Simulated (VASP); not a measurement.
Level of theory: PBE GGA, VASP's PBE PAW potentials (set 64) (plane waves; VASP).

A VASP calculation is set up with these files.

POSCAR:
```
Ge(100) with 2 Br
1
    8.1458700000     0.0000000000     0.0000000000
    0.0000000000     8.1458700000     0.0000000000
    0.0000000000     0.0000000000    28.2402000000
Ge H Br
32 8 2
Direct
  0.0000000000   0.9984121397   0.2996761861
  0.2498747754   0.9979690293   0.3494079604
  0.2493461451   0.2440384320   0.4018109942
  0.0000000000   0.2393914656   0.4534541668
  0.0000000000   0.9947080759   0.5084111111
  0.2521257053   0.9904555303   0.5603690811
  0.2483660529   0.2553438150   0.6067348381
  0.0000000000   0.3520454961   0.6508193132
  0.0000000000   0.4997658497   0.3015014301
  0.2497003673   0.4985182583   0.3517716078
  0.2503288467   0.7522231120   0.4017965502
  0.0000000000   0.7530703044   0.4529111820
  0.0000000000   0.4962071413   0.5007663645
  0.2506861538   0.5011883624   0.5510624321
  0.2682851346   0.7314236704   0.6096768126
  0.0000000000   0.6671623262   0.6494986627
  0.5000000000   0.9982668334   0.2996693695
  0.7501252246   0.9979690293   0.3494079604
  0.7506538549   0.2440384320   0.4018109942
  0.5000000000   0.2433767413   0.4527790461
  0.5000000000   0.9995511028   0.5073946949
  0.7478742947   0.9904555303   0.5603690811
  0.7516339471   0.2553438150   0.6067348381
  0.5000000000   0.3852213939   0.6392410789
  0.5000000000   0.4993775975   0.3015728038
  0.7502996327   0.4985182583   0.3517716078
  0.7496711533   0.7522231120   0.4017965502
  0.5000000000   0.7546058250   0.4529866330
  0.5000000000   0.4989531907   0.5007685281
  0.7493138462   0.5011883624   0.5510624321
  0.7317148654   0.7314236704   0.6096768126
  0.5000000000   0.6818258340   0.6701146330
  0.0000000000   0.1507348087   0.2666564600
  0.0000000000   0.8489921633   0.2655438359
  0.0000000000   0.6509471925   0.2681205760
  0.0000000000   0.3487596374   0.2679958395
  0.5000000000   0.1505760495   0.2666215271
  0.5000000000   0.8492176344   0.2654525475
  0.5000000000   0.6506164343   0.2682312184
  0.5000000000   0.3487044311   0.2679974187
  0.0000000000   0.2489913659   0.7288491814
  0.0000000000   0.7481985458   0.7298516385
```

KPOINTS:
```
Automatic mesh
0
Gamma
4 4 1
```

**INCAR**
```
NELM=100   # most electronic steps
SIGMA=0.05   # width (eV)
ISMEAR=0   # Gaussian
GGA=PE   # PBE
PREC=Normal
LDIPOL=.TRUE.
LWAVE=.FALSE.
LVHAR=.TRUE.
DIPOL=0.5 0.5 0.5
LCHARG=.FALSE.
ALGO=Normal   # blocked Davidson
ENCUT=450   # plane-wave cut-off (eV)
LREAL=Auto   # projection in real space or not
LASPH=.TRUE.   # aspherical one-centre terms
IDIPOL=3
LMAXMIX=4
LORBIT=11
SYSTEM=Ge(100) with 2 Br
NELMIN=4
EDIFF=1E-6
SYMPREC=1E-4
```

POTCAR, in this order: Ge H Br (PBE.64 set). Program: vasp_std. Read from the step before: WAVECAR.

Output

File OSZICAR:
```
       N       E                     dE             d eps       ncg     rms          rms(c)
DAV:   1    -0.171224587005E+03   -0.17122E+03   -0.38495E-06  1812   0.667E-03    0.177E-03
DAV:   2    -0.171224586690E+03    0.31434E-06   -0.14424E-06  1420   0.481E-03    0.163E-03
DAV:   3    -0.171224586661E+03    0.29862E-07   -0.35612E-07  1100   0.201E-03    0.143E-03
DAV:   4    -0.171224586664E+03   -0.37953E-08   -0.16949E-07  1084   0.109E-03
   1 F= -.17122459E+03 E0= -.17122459E+03  d E =-.849237E-07
```

File OUTCAR:
```
------------------------ aborting loop because EDIFF is reached ----------------------------------------
  FORCE on cell =-STRESS in cart. coord.  units (eV):
  Direction    XX          YY          ZZ          XY          YZ          ZX
  --------------------------------------------------------------------------------------
  Total        1.4412672      6.9422549     -1.1360984      0.0000000      0.5278183      0.0000000
  in kB        1.2322884      5.9356518     -0.9713681      0.0000000      0.4512865      0.0000000
  external PRESSURE =       2.0655241 kB  Pullay stress =       0.0000000 kB
  volume of cell :     1873.88
      direct lattice vectors                 reciprocal lattice vectors
     8.145870000  0.000000000  0.000000000     0.122761596  0.000000000  0.000000000
     0.000000000  8.145870000  0.000000000     0.000000000  0.122761596  0.000000000
     0.000000000  0.000000000 28.240200000     0.000000000  0.000000000  0.035410514
 POSITION                                       TOTAL-FORCE (eV/Angst)
 -----------------------------------------------------------------------------------
      0.00000      8.13294      8.46292         0.000000     -0.003939     -0.025260
      2.03545      8.12933      9.86735         0.006232      0.004933      0.000676
      2.03114      1.98791     11.34722         0.017239      0.001677      0.009087
      0.00000      1.95005     12.80564         0.000000      0.018716      0.003540
      0.00000      8.10276     14.35763         0.000000      0.006087     -0.006831
      2.05378      8.06812     15.82493         0.002603     -0.012508      0.006351
      2.02316      2.08000     17.13431         0.006982     -0.004637     -0.010220
      0.00000      2.86772     18.37927         0.000000      0.001290     -0.005869
      0.00000      4.07103      8.51446         0.000000      0.001608     -0.005844
      2.03403      4.06086      9.93410         0.004886      0.000626     -0.002597
      2.03915      6.12751     11.34681        -0.010710      0.002425      0.003794
      0.00000      6.13441     12.79030         0.000000     -0.009511     -0.013169
      0.00000      4.04204     14.14174         0.000000      0.004410      0.008794
      2.04206      4.08262     15.56211         0.002041     -0.006477     -0.005196
      2.18542      5.95808     17.21740        -0.002230      0.006493     -0.001993
      0.00000      5.43462     18.34197         0.000000      0.000895      0.011897
      4.07294      8.13175      8.46272         0.000000      0.010145     -0.014179
      6.11042      8.12933      9.86735        -0.006232      0.004933      0.000676
      6.11473      1.98791     11.34722        -0.017239      0.001677      0.009087
      4.07294      1.98252     12.78657         0.000000     -0.010851     -0.004941
      4.07294      8.14221     14.32893         0.000000      0.001001     -0.014643
      6.09209      8.06812     15.82493        -0.002603     -0.012508      0.006351
      6.12271      2.08000     17.13431        -0.006982     -0.004637     -0.010220
      4.07294      3.13796     18.05230         0.000000     -0.005425      0.001251
      4.07294      4.06786      8.51648         0.000000     -0.005308      0.015295
      6.11184      4.06086      9.93410        -0.004886      0.000626     -0.002597
      6.10672      6.12751     11.34681         0.010710      0.002425      0.003794
      4.07294      6.14692     12.79243         0.000000      0.016993      0.006967
      4.07294      4.06441     14.14180         0.000000      0.006488      0.009946
      6.10381      4.08262     15.56211        -0.002041     -0.006477     -0.005196
      5.96045      5.95808     17.21740         0.002230      0.006493     -0.001993
      4.07294      5.55406     18.92417         0.000000      0.000456      0.010755
      0.00000      1.22787      7.53043         0.000000     -0.009631     -0.000499
      0.00000      6.91578      7.49901         0.000000      0.014701     -0.000468
      0.00000      5.30253      7.57178         0.000000     -0.007738      0.004138
      0.00000      2.84095      7.56826         0.000000      0.006632      0.007878
      4.07294      1.22657      7.52945         0.000000     -0.010348      0.003982
      4.07294      6.91762      7.49643         0.000000     -0.001371     -0.004386
      4.07294      5.29984      7.57490         0.000000      0.000550      0.006250
      4.07294      2.84050      7.56830         0.000000     -0.006132      0.000005
      0.00000      2.02825     20.58285         0.000000     -0.007878      0.005152
      0.00000      6.09473     20.61116         0.000000      0.003094      0.000434
 -----------------------------------------------------------------------------------
    total drift:                                0.000000      0.134177     -0.215895
  FREE ENERGIE OF THE ION-ELECTRON SYSTEM (eV)
  ---------------------------------------------------
  free  energy   TOTEN  =      -171.2245866644 eV

  energy  without entropy=     -171.2245865795  energy(sigma->0) =     -171.22458662

 total charge

# of ion       s       p       d       tot
------------------------------------------
    1        1.103   1.365   0.081   2.549
    2        1.122   1.239   0.054   2.415
    3        1.131   1.205   0.054   2.390
    4        1.134   1.199   0.054   2.387
    5        1.139   1.172   0.051   2.362
    6        1.141   1.159   0.052   2.352
    7        1.147   1.187   0.050   2.385
    8        1.142   1.117   0.077   2.335
    9        1.103   1.364   0.080   2.547
   10        1.124   1.225   0.052   2.400
   11        1.130   1.209   0.054   2.394
   12        1.135   1.199   0.054   2.388
   13        1.137   1.212   0.056   2.405
   14        1.140   1.201   0.056   2.397
   15        1.148   1.162   0.052   2.362
   16        1.145   1.118   0.074   2.337
   17        1.103   1.364   0.081   2.548
   18        1.122   1.239   0.054   2.415
   19        1.131   1.205   0.054   2.390
   20        1.134   1.204   0.054   2.392
   21        1.137   1.184   0.052   2.372
   22        1.141   1.159   0.052   2.352
   23        1.147   1.187   0.050   2.385
   24        1.210   1.022   0.043   2.276
   25        1.103   1.362   0.080   2.546
   26        1.124   1.225   0.052   2.400
   27        1.130   1.209   0.054   2.394
   28        1.133   1.206   0.054   2.393
   29        1.132   1.224   0.057   2.414
   30        1.140   1.201   0.056   2.397
   31        1.148   1.162   0.052   2.362
   32        1.264   0.949   0.038   2.251
   33        0.537   0.014   0.000   0.551
   34        0.537   0.014   0.000   0.551
   35        0.537   0.014   0.000   0.551
   36        0.537   0.014   0.000   0.551
   37        0.537   0.014   0.000   0.551
   38        0.537   0.014   0.000   0.551
   39        0.537   0.014   0.000   0.551
   40        0.537   0.014   0.000   0.551
   41        1.618   3.209   0.017   4.844
   42        1.618   3.208   0.017   4.843
...
```
(Selected blocks of OUTCAR.)

OUTCAR:
```
 val. band max:       -1.5406050945   @ k =   0.0000   0.2500   0.0000

 cond. band min:      -1.2070334645   @ k =   0.0000   0.0000   0.0000


 Fermi energy:        -1.3702632508

 k-point     1 :       0.0000    0.0000    0.0000
  band No.  band energies     occupation
      1     -16.2251      2.00000
      2     -16.0730      2.00000
      3     -13.3192      2.00000
      4     -12.8672      2.00000
      5     -12.0751      2.00000
      6     -11.7398      2.00000
      7     -11.6298      2.00000
      8     -11.6203      2.00000
      9     -11.6169      2.00000
     10     -11.5953      2.00000
     11     -11.5393      2.00000
     12     -11.0486      2.00000
     13     -10.9526      2.00000
     14     -10.9033      2.00000
     15     -10.5746      2.00000
     16     -10.1163      2.00000
     17      -9.7699      2.00000
     18      -9.7626      2.00000
     19      -9.7575      2.00000
     20      -9.7480      2.00000
     21      -9.7268      2.00000
     22      -9.5745      2.00000
     23      -9.5335      2.00000
     24      -8.6761      2.00000
     25      -8.3682      2.00000
     26      -8.2570      2.00000
     27      -8.1620      2.00000
     28      -8.0742      2.00000
     29      -8.0557      2.00000
     30      -7.7870      2.00000
     31      -7.7729      2.00000
     32      -7.0113      2.00000
     33      -6.8070      2.00000
     34      -6.7361      2.00000
     35      -6.2800      2.00000
     36      -5.5793      2.00000
     37      -5.2863      2.00000
     38      -4.7542      2.00000
     39      -4.6661      2.00000
     40      -4.6511      2.00000
     41      -4.6220      2.00000
     42      -4.5080      2.00000
     43      -4.4129      2.00000
     44      -4.3572      2.00000
     45      -4.3037      2.00000
     46      -4.2288      2.00000
     47      -4.1937      2.00000
     48      -4.1364      2.00000
     49      -4.1248      2.00000
     50      -4.0722      2.00000
     51      -3.8814      2.00000
...
```

The cell is a thin slab with vacuum, built from Ge (diamond).
